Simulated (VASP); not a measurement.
# A VASP study of BaTiO3 (rev-vdW-DF2): structure first, properties next

Wanted: the relaxed cell of BaTiO3 and its properties. The steps: full relaxation (rev-vdW-DF2), second relaxation, density, ELF and potential (rev-vdW-DF2), band structure (rev-vdW-DF2), total and projected DOS (rev-vdW-DF2), vibrations at Γ (rev-vdW-DF2) and optical spectrum (rev-vdW-DF2). The start is a cell from a database of measured crystal structures.

Main program and level: VASP 6.6.1; rev-vdW-DF2; plane waves and PAW (Ba_sv, Ti_sv, O).

Report form: the programs' logs are mostly left out.

## (1) The structure

Before any relaxation, the start is as follows. The structure is trigonal, space group R3m (No. 160). The conventional cell has a = 5.655 Å, b = 5.655 Å, c = 6.955 Å, α = 90.00°, β = 90.00°, γ = 120.00°. Ba has 12 O at 2.79 to 2.89 Å nearest. Ti has 6 O at 1.87 to 2.14 Å nearest. Nearest to O lie 2 Ti at 1.87 to 2.14 Å and 4 Ba at 2.79 to 2.89 Å. Farther neighbours and most contacts between anions are not listed.

## (2) Full relaxation (rev-vdW-DF2)

The start need not lie at this functional's minimum. ISIF = 3 frees volume, shape and positions, and EDIFFG sets the threshold on forces and stress at which the search stops. rev-vdW-DF2 revises the exchange of vdW-DF2 for solids. LUSE_VDW switches on a nonlocal correlation term for dispersion.

INCAR reads:

```
SYSTEM = BaTiO3
PREC = Accurate
ENCUT = 520
EDIFF = 1E-06
NELM = 100
ISMEAR = 0
SIGMA = 0.05
LREAL = .FALSE.
ALGO = Normal
GGA = MK
AGGAC = 0
LUSE_VDW = .TRUE.
PARAM1 = 0.1234
PARAM2 = 0.711357
ZAB_VDW = -1.8867
LASPH = .TRUE.
NBANDS = 26
LORBIT = 11
LWAVE = .FALSE.
LCHARG = .FALSE.
KPAR = 4
IBRION = 2
NSW = 60
ISIF = 3
EDIFFG = -0.01
```

POSCAR reads:

```
BaTiO3
1.0
    2.8273666084      1.6323808724      2.3183934932
   -2.8273666084      1.6323808724      2.3183934932
    0.0000000000     -3.2647617449      2.3183934932
Ba Ti O
1 1 3
Direct
    0.0000000000      0.0000000000      0.0000000000
    0.4845000000      0.4845000000      0.4845000000
    0.5086000000      0.5086000000      0.0175000000
    0.0175000000      0.5086000000      0.5086000000
    0.5086000000      0.0175000000      0.5086000000
```

KPOINTS reads:

```
Automatic mesh
0
Gamma
6 6 6
0 0 0
```

Potentials, in the order of the species: Ba_sv, Ti_sv and O (PBE family, release 64).

Launch:

```sh
$ mpirun -np 4 vasp_std
```

The job ended after 3.5 min (4 MPI ranks of Intel Xeon Platinum 8488C (Sapphire Rapids), shared host; peak memory 1.6 GiB; 13 min of CPU time).

The gap is read on the k-mesh alone, so it is an upper bound where the band edges lie off the mesh. Harder data sets than Ba_sv exist (the GW ones), and pressures, volumes and forces can shift noticeably with them. The PAW data sets were made with PBE, which is usual practice but a small mismatch for other functionals. The run keeps the 6 symmetry operations of its start, so it cannot find a distortion of lower symmetry.

Step by step:

```tsv
step	energy less that of the first step (eV)	largest force (eV/Å)	pressure (GPa)	volume (Å³)
1	0.0000	0.2897	3.84	64.20
2	0.0079	0.2736	-4.31	67.10
3	-0.0174	0.0835	-0.03	65.49
4	-0.0174	0.0839	0.02	65.46
5	-0.0177	0.0561	0.06	65.48
6	-0.0180	0.0292	0.08	65.51
7	-0.0181	0.0273	-0.10	65.59
8	-0.0181	0.0276	-0.11	65.59
9	-0.0181	0.0091	-0.05	65.59
```

```tsv
conventional cell, symmetrised	before	after	change
a (Å)	5.655	5.696	+0.7 %
b (Å)	5.655	5.696	+0.7 %
c (Å)	6.955	7.003	+0.7 %
volume (Å³/atom)	12.84	13.12	+2.2 %
```

The atoms that moved most (Å, as changes of fractional coordinates times the final cell):

```tsv
atom	dx	dy	dz	length
Ba1	0.000	0.000	-0.015	0.015
```

Final coordinates:

```xyz
5
Lattice="2.8479 1.6442 2.3344 -2.8479 1.6442 2.3344 0.0000 -3.2885 2.3344" Properties=species:S:1:pos:R:3 pbc="T T T"
Ba    0.0000    0.0000   -0.0150
Ti    0.0000    0.0000    3.3973
O     0.0000    1.6182    2.4190
O    -1.4014   -0.8091    2.4190
O     1.4014   -0.8091    2.4190
```

Numbers from this step:

| Quantity | Value |
| --- | --- |
| electrons | 40 |
| bands | 26 |
| irreducible k-points | 32 |
| symmetry operations | 6 |
| free energy (TOTEN) | -32.23 eV |
| Fermi energy | 3.848 eV |
| pressure | -0.05137 GPa |
| metallic | no |
| valence top at k | 0.5, 0.5, 0.5 |
| conduction bottom at k | 0, 0, 0 |
| least direct gap at k | 0, 0, 0 |
| SCF cycles over all ionic steps | 62 |
| gap on the k-mesh | 2.297 eV |
| least direct gap on the k-mesh | 2.703 eV |

It ends with a largest force of 0.009 eV/Å and a pressure of -0.05 GPa. The volume lies +2.2 % from that of the database's start.

## (3) Second relaxation

A relaxation keeps the plane waves of the cell it began with, so it is repeated from the new cell, on a basis made for it.

INCAR is that of step 2.

POSCAR reads:

```
BaTiO3
1.0
    2.8479097729      1.6442414740      2.3343957981
   -2.8479097729      1.6442414740      2.3343957981
    0.0000000000     -3.2884829480      2.3343957981
Ba Ti O
1 1 3
Direct
    0.9978552474      0.9978552474      0.9978552474
    0.4851107147      0.4851107147      0.4851107147
    0.5094344501      0.5094344501      0.0173651377
    0.0173651377      0.5094344501      0.5094344501
    0.5094344501      0.0173651377      0.5094344501
```

KPOINTS is that of step 2.

Launch:

```sh
$ mpirun -np 4 vasp_std
```

It took 40 s on 4 MPI ranks; peak memory 1.5 GiB.

Little changed from the start: no atom moved by 0.005 Å and no cell edge by 0.1 %.

This step gave:

```
Fermi energy                    : 3.741 eV
pressure                        : -0.05953 GPa
SCF cycles over all ionic steps : 15
least direct gap on the k-mesh  : 2.704 eV
```

It ends with a largest force of 0.008 eV/Å and a pressure of -0.06 GPa. The volume moved by under 0.01 %: the run met its threshold at the first step.

## (4) Density, ELF and potential (rev-vdW-DF2)

A single point on the relaxed cell gives a clean self-consistent state, with density, ELF and potential written out.

Edit INCAR of step 3 so:

```diff
@@ -19,7 +19,5 @@
 LWAVE = .FALSE.
-LCHARG = .FALSE.
-KPAR = 4
-IBRION = 2
-NSW = 60
-ISIF = 3
-EDIFFG = -0.01
+LCHARG = .TRUE.
+ISIF = 2
+LELF = .TRUE.
+LVHAR = .TRUE.
```

POSCAR is that of step 3.

KPOINTS is that of step 3.

Launch:

```sh
$ mpirun -np 4 vasp_std
```

Run time: 27 s. Hardware: 4 MPI ranks; peak memory 0.93 GiB.

This step gave:

* SCF cycles: 17
* bands: 28
* Fermi energy: 3.733 eV
* pressure: -0.005986 GPa
* gap on the k-mesh: 2.296 eV
* least direct gap on the k-mesh: 2.702 eV

Valence electrons inside each PAW sphere by angular momentum. Sphere charges, by row:

```tsv
atom	s (e)	p (e)	d (e)	tot (e)
Ba1	2.009	5.642	0.315	7.966
Ti2	2.215	6.266	1.77	10.25
O3	1.559	3.46	0	5.018
O4	1.559	3.46	0	5.018
O5	1.559	3.46	0	5.018
```

ELF in the ac plane of the conventional cell at fractional y = 0.000, with atoms of Ba and Ti and O within 0.2 Å of it. It is the smooth field of the valence electrons, not physical close to the nuclei.

Ten even steps from '_' (0.01) to '@' (0.95), each cell a mean:
```
**%%@@++..==%%%%##%%**..::%%%%##
%%@@%%--__::++##%%##==__..**%%%%
%%##==..____..--==::..____::**##
::......::..________..::::....::
____::++**==..______--++++--..__
__..==**##++::____..==**##++::__
____--**##++::____..--**##++..__
--::..--==--..______::====::..::
%%++........__________......--##
@@##::......__________......==@@
%%++::--==--..______::====::--##
--::::**##++::____..==**##==..::
__..==####++::____..==####**::__
__..--****==..______::++**++::__
____..::--..________..::--..____
++==..______..----::..____..::++
@@%%**::__::++####**==..__==##%%
%%%%%%==..==%%%%##%%**::::##@@%%
++##@@++..++%%**++%%##::--%%%%**
```
Columns run along a (5.7 Å), rows up along c (7.0 Å), edges of the conventional cell, whose origin can differ from the input's. Atoms in or near the plane, at fractional coordinates: Ba at (0.00, 0.00), Ti at (0.00, 0.49), O at (0.50, 0.01).

Valence density in the ac plane of the conventional cell at fractional y = 0.000, with atoms of Ba and Ti and O within 0.2 Å of it. It is the smooth field of the valence electrons, not physical close to the nuclei.

Ten steps, logarithmic in the rise over the least value, from '0' (0 e/Å³) to '9' (13 e/Å³), each cell a mean:
```
3542124776311454
5432012443201345
4321001121000133
1111110000011111
0012221001122110
0123321101233210
1123321001233211
5322211000122234
8731100000011258
9842100000011369
8742210000122358
5433321001233335
2223321001233322
0112221000122210
0011110000011110
2210001121000112
4431012443200234
5542124776311345
2443125887412454
```
Columns run along a (5.7 Å), rows up along c (7.0 Å), edges of the conventional cell, whose origin can differ from the input's. Atoms in or near the plane, at fractional coordinates: Ba at (0.00, 0.00), Ti at (0.00, 0.49), O at (0.50, 0.01).

Electrostatic potential energy in the ac plane of the conventional cell at fractional y = 0.000, with atoms of Ba and Ti and O within 0.2 Å of it. With pseudopotentials it is smooth inside the atoms' cores, unlike the true potential.

Ten even steps from '0' (-50 eV) to '9' (4 eV), each cell a mean:
```
4568998215998764
5678999889999876
7789999999999887
8999999999999998
9999999999999999
9999999999999999
8899999999999998
3589999999999974
0169999999999730
0048999999999710
0159999999999720
3589999999999863
8899999999999998
9999999999999999
9999999999999999
8899999999999988
6789999889999877
5678998315999765
3568996002998754
```
Columns run along a (5.7 Å; values clipped at the 3rd and 97th percentile), rows up along c (7.0 Å), edges of the conventional cell, whose origin can differ from the input's. Atoms in or near the plane, at fractional coordinates: Ba at (0.00, 0.00), Ti at (0.00, 0.49), O at (0.50, 0.01).

In this run the pressure is -0.01 GPa, small enough to go on.

## (5) Band structure (rev-vdW-DF2)

Levels along the symmetry lines show where the bands peak and cross; KPOINTS_OPT computes them in the converged potential.

Edit INCAR of step 4 so:

```diff
@@ -16,8 +16,6 @@
 LASPH = .TRUE.
-NBANDS = 26
+NBANDS = 35
 LORBIT = 11
 LWAVE = .FALSE.
-LCHARG = .TRUE.
-ISIF = 2
-LELF = .TRUE.
-LVHAR = .TRUE.
+LCHARG = .FALSE.
+KPAR = 4
```

POSCAR is that of step 4.

KPOINTS is that of step 4.

KPOINTS_OPT reads:

```
Line mode
16
Line-mode
Reciprocal
  0.00000000   0.00000000   0.00000000 GAMMA
  0.50000000   0.00000000   0.00000000 L

  0.50000000   0.00000000   0.00000000 L
  0.50000000   0.49740989  -0.49740989 B1

  0.50259011   0.50000000   0.49740989 B
  0.50000000   0.50000000   0.50000000 Z

  0.50000000   0.50000000   0.50000000 Z
  0.00000000   0.00000000   0.00000000 GAMMA

  0.00000000   0.00000000   0.00000000 GAMMA
  0.49870494   0.00000000  -0.49870494 X

  0.50129506   0.49870494   0.00000000 Q
  0.50000000   0.50000000   0.00000000 F

  0.50000000   0.50000000   0.00000000 F
  0.50129506   0.50129506   0.49740989 P1

  0.50129506   0.50129506   0.49740989 P1
  0.50000000   0.50000000   0.50000000 Z

  0.50000000   0.00000000   0.00000000 L
  0.50259011   0.49870494   0.49870494 P
```

Launch:

```sh
$ mpirun -np 4 vasp_std
```

It took 80 s on 4 MPI ranks; peak memory 1.7 GiB; 4.9 min of CPU time.

Numbers from this step:

* SCF cycles: 16
* bands: 35
* Fermi energy: 3.759 eV
* pressure: 0.008783 GPa
* least gap on mesh and path: 2.296 eV
* least direct gap on mesh and path: 2.680 eV
* valence top at k: 0.5021, 0.5, 0.4979
* least direct gap at k: 0.03325, 0, -0.03325

The electronic bands at the labelled points (eV, zero at the valence-band top; v1 is the highest filled band, c1 the lowest empty one):

```tsv
point	v4	v3	v2	v1	c1	c2	c3	c4
Γ	-1.04	-0.53	-0.41	-0.41	2.30	2.30	2.43	4.30
0.47 of the way	-1.36	-1.16	-0.63	-0.61	2.37	2.89	2.97	4.30
L	-1.68	-1.60	-0.95	-0.83	2.45	3.63	3.73	4.27
0.47 of the way	-2.03	-0.86	-0.65	-0.57	3.28	3.77	3.88	5.81
B1	-2.34	-0.02	-0.02	0.00	4.16	4.30	4.30	6.55
jump to B	-2.34	-0.02	-0.02	0.00	4.16	4.30	4.30	6.55
0.53 of the way	-2.34	-0.02	-0.02	0.00	4.16	4.30	4.30	6.55
Z	-2.34	-0.02	-0.02	0.00	4.16	4.30	4.30	6.55
0.47 of the way	-2.35	-0.73	-0.73	-0.49	3.47	3.49	3.49	6.15
Γ	-1.04	-0.53	-0.41	-0.41	2.30	2.30	2.43	4.30
0.53 of the way	-1.61	-1.03	-0.95	-0.48	2.95	3.16	3.37	4.78
X	-1.62	-0.90	-0.85	-0.09	3.71	3.71	4.04	4.86
jump to Q	-1.62	-0.90	-0.85	-0.09	3.71	3.71	4.04	4.86
0.53 of the way	-1.62	-0.90	-0.85	-0.09	3.71	3.71	4.04	4.86
F	-1.62	-0.90	-0.85	-0.09	3.71	3.71	4.04	4.86
0.47 of the way	-2.35	-0.56	-0.55	-0.06	3.85	3.95	4.14	6.00
P1	-2.34	-0.02	-0.02	0.00	4.16	4.30	4.30	6.55
0.47 of the way	-2.34	-0.02	-0.02	0.00	4.16	4.30	4.30	6.55
Z	-2.34	-0.02	-0.02	0.00	4.16	4.30	4.30	6.55
jump to L	-1.68	-1.60	-0.95	-0.83	2.45	3.63	3.73	4.27
0.47 of the way	-2.08	-0.97	-0.64	-0.57	3.39	3.79	3.85	5.77
P	-2.34	-0.02	-0.02	0.00	4.16	4.30	4.30	6.55
```

Of the projections kept (Ba, Ti, O), the largest for each band there; the rest of the weight can lie on other orbitals:

```tsv
point	v4	v3	v2	v1	c1	c2	c3	c4
Γ	O 1.00	O 0.80	O 0.86	O 0.86	Ti 0.88	Ti 0.88	Ti 0.82	Ti 0.92
L	O 0.81	O 0.83	O 0.84	O 0.89	Ti 0.91	Ti 0.81	Ti 0.81	Ti 0.92
B1	O 0.60	O 1.00	O 1.00	O 1.00	Ti 0.83	Ti 0.82	Ti 0.82	Ba 0.62
B	O 0.60	O 1.00	O 1.00	O 1.00	Ti 0.83	Ti 0.82	Ti 0.82	Ba 0.62
Z	O 0.59	O 1.00	O 1.00	O 1.00	Ti 0.83	Ti 0.82	Ti 0.82	Ba 0.62
Γ	O 1.00	O 0.80	O 0.86	O 0.86	Ti 0.88	Ti 0.88	Ti 0.82	Ti 0.92
```

The path finds the gap of the mesh within 0.02 eV, so the mesh comes close to both band edges.

## (6) Total and projected DOS (rev-vdW-DF2)

Here the states are counted by energy and projected on the atoms. The mesh is finer than in the run before.

Edit INCAR of step 5 so:

```diff
@@ -5,3 +5,3 @@
 NELM = 100
-ISMEAR = 0
+ISMEAR = -5
 SIGMA = 0.05
@@ -21 +21,2 @@
 KPAR = 4
+NEDOS = 2001
```

POSCAR is that of step 5.

KPOINTS reads:

```
Automatic mesh
0
Gamma
8 8 8
0 0 0
```

Launch:

```sh
$ mpirun -np 4 vasp_std
```

Run time: 58 s. Hardware: 4 MPI ranks; peak memory 1.8 GiB; 3.6 min of CPU time.

This step gave:

- irreducible k-points: 65
- Fermi energy: 3.464 eV
- pressure: 0.01122 GPa
- valence top at k: 0.5, 0.5, 0.5
- least direct gap at k: 0, 0, 0

The density of states has structure finer than the step of the table below, so its rows give means over 0.5 eV, whole bins alone (the curve runs from -12.0 to 7.11 eV). Peaks (eV: height): total -9.96: 14.6, -9.72: 10.7, -2.65: 8.67, -2.40: 10.1; O p -2.65: 4.52, -2.40: 4.87, -0.94: 5.44, -0.53: 5.12; Ti d -2.40: 1.22, 3.69: 5.57, 4.91: 1.59; Ba p -9.96: 12.6, -9.72: 9.51; Ba d -2.65: 0.256, -0.94: 0.125.

States under -12.0 eV and over 7.1 eV are left out. The density of states by energy, zero at the valence-band top; means over each step; 7 of 8 lines; values in states/eV/cell:

```tsv
energy (eV)	total	O p	Ti d	Ba p	Ba d	Ti p	Ti s
-11.0	0	0	0	0	0	0	0
-10.5	1.16	0.0315	0.00583	0.950	7.8e-4	2.7e-4	6.7e-5
-10.0	8.32	0.133	0.0223	7.19	0.00346	0.00401	9.7e-4
-9.5	2.50	0.0144	0.00427	2.22	4.1e-4	0.00126	7.5e-4
-9.0	0	0	0	0	0	0	0
-8.5	0	0	0	0	0	0	0
-8.0	0	0	0	0	0	0	0
-7.5	0	0	0	0	0	0	0
-7.0	0	0	0	0	0	0	0
-6.5	0	0	0	0	0	0	0
-6.0	0	0	0	0	0	0	0
-5.5	0	0	0	0	0	0	0
-5.0	0	0	0	0	0	0	0
-4.5	0.00272	0.00142	7.0e-5	0	6.6e-6	1.1e-5	4.0e-4
-4.0	2.23	1.13	0.301	0.00629	0.0199	0.0274	0.165
-3.5	3.83	1.89	0.743	0.0386	0.0402	0.0576	0.0641
-3.0	4.26	2.18	0.654	0.0777	0.0594	0.127	0.0313
-2.5	7.63	3.87	0.789	0.329	0.188	0.208	0.0269
-2.0	3.45	1.86	0.325	0.0992	0.0768	0.0573	0.0218
-1.5	2.66	1.59	0.167	0.0283	0.0472	0.0514	0.0185
-1.0	6.06	3.94	0.183	0.122	0.0956	0.0423	0.0117
-0.5	4.94	3.40	0.104	0.0837	0.0585	0.0223	0.00487
0.0	0.882	0.648	0.00187	0.00229	0.00865	5.8e-4	4.2e-6
0.5	0	0	0	0	0	0	0
1.0	0	0	0	0	0	0	0
1.5	0	0	0	0	0	0	0
2.0	0.00165	1.2e-4	0.00119	0	4.2e-5	2.0e-6	0
2.5	1.24	0.102	0.923	7.0e-4	0.0184	0.00185	7.3e-4
3.0	2.54	0.269	1.89	0.00237	0.0291	0.00335	0.00173
3.5	5.29	0.693	3.95	0.00724	0.0550	0.00586	0.00263
4.0	2.88	0.367	2.19	0.00821	0.0384	0.00252	8.6e-4
4.5	0.931	0.0662	0.750	1.7e-4	0.00154	0.0120	0.00277
5.0	1.78	0.165	1.35	5.5e-4	0.0152	0.0294	0.0191
5.5	1.26	0.149	0.749	8.6e-4	0.113	0.0235	0.00949
6.0	1.78	0.248	0.910	0.00247	0.229	0.0316	0.0179
6.5	2.04	0.321	0.819	0.00390	0.405	0.0333	0.0115
```

The gap on this mesh is 2.30 eV. In the top eV of the valence band the largest shares in the PAW spheres are O p 68 %. The rest lies in smaller channels or between the spheres.

(Continued in part 2 of 2.)

[Lines on the potential files, build, host, timing and source positions are cut from VASP's logs without a mark.]

[Logs are printed without paths, hosts, clocks, repeated set-up lines and the standing remarks that a program may print on its own settings, such as how far it seeks lower states.]

[Hosts, paths, dates, database ids (printed as entryN), source tags and the programs' standing remarks are cut or masked in the printed files.]

[A measured line is paired with the nearest computed mode of its activity, which favours agreement.]

[In band tables of VASP the shares of atoms and orbitals are scaled to a sum of 1 inside the atoms' spheres.]
